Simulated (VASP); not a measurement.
Consider the following.

```xyz
6
Lattice="4.4525 0.0000 0.0000 0.0000 4.4525 0.0000 0.0000 0.0000 3.1478" Properties=species:S:1:pos:R:3 pbc="T T T"
Ir     0.0000     0.0000     0.0000
Ir     2.2262     2.2262     1.5739
O      1.3755     1.3755     0.0000
O      3.6018     0.8507     1.5739
O      0.8507     3.6018     1.5739
O      3.0769     3.0769     0.0000
```

The numbers are results of LDA (Ceperley-Alder, Perdew-Zunger), VASP's LDA PAW potentials (set 64) (plane waves; VASP), not measurements. Run with 600 eV cut-off, 10×10×14 Γ-centred mesh, first-order Methfessel-Paxton smearing of 0.10 eV, potentials Ir O.

Each row applies one change to this cell, which was relaxed at other settings and keeps the small stress of the first row; at a fixed cut-off the stress holds a Pulay part, so it need not integrate to ΔE exactly. Stress is in GPa, positive when the cell is compressed.

```
change                                ΔE (meV/atom)    σxx    σyy    σzz  largest shear component, with its sign (GPa)
------------------------------------  -------------  -----  -----  -----  --------------------------------------------
none                                            0.0  -0.33  -0.33  -0.30                                          0.00
atom 6 (O) moved by 0.020 Å along z             0.8  -0.32  -0.32  -0.26                                         -0.62
atom 6 (O) moved by -0.020 Å along z            0.8  -0.32  -0.32  -0.26                                          0.62
atom 6 (O) moved by 0.040 Å along z             3.2  -0.24  -0.24  -0.10                                         -1.24
atom 6 (O) moved by -0.040 Å along z            3.2  -0.24  -0.24  -0.10                                          1.24
atom 6 (O) moved by 0.070 Å along z             9.9  -0.03  -0.03   0.34                                         -2.19
atom 6 (O) moved by -0.070 Å along z            9.9  -0.03  -0.03   0.34                                          2.19
atom 6 (O) moved by 0.100 Å along z            20.3   0.30   0.30   1.01                                         -3.15
atom 6 (O) moved by -0.100 Å along z           20.3   0.30   0.30   1.01                                          3.15
atom 6 (O) moved by 0.140 Å along z            40.0   0.93   0.93   2.28                                         -4.49
atom 6 (O) moved by -0.140 Å along z           40.0   0.93   0.93   2.28                                          4.49
atom 6 (O) moved by 0.180 Å along z            66.4   1.77   1.77   3.96                                         -5.90
atom 6 (O) moved by -0.180 Å along z           66.4   1.77   1.77   3.96                                          5.90
```

Failed runs are left out, and for metals the shear rows, which the mesh's noise covers.

The compound is IrO2 in the rutile structure.
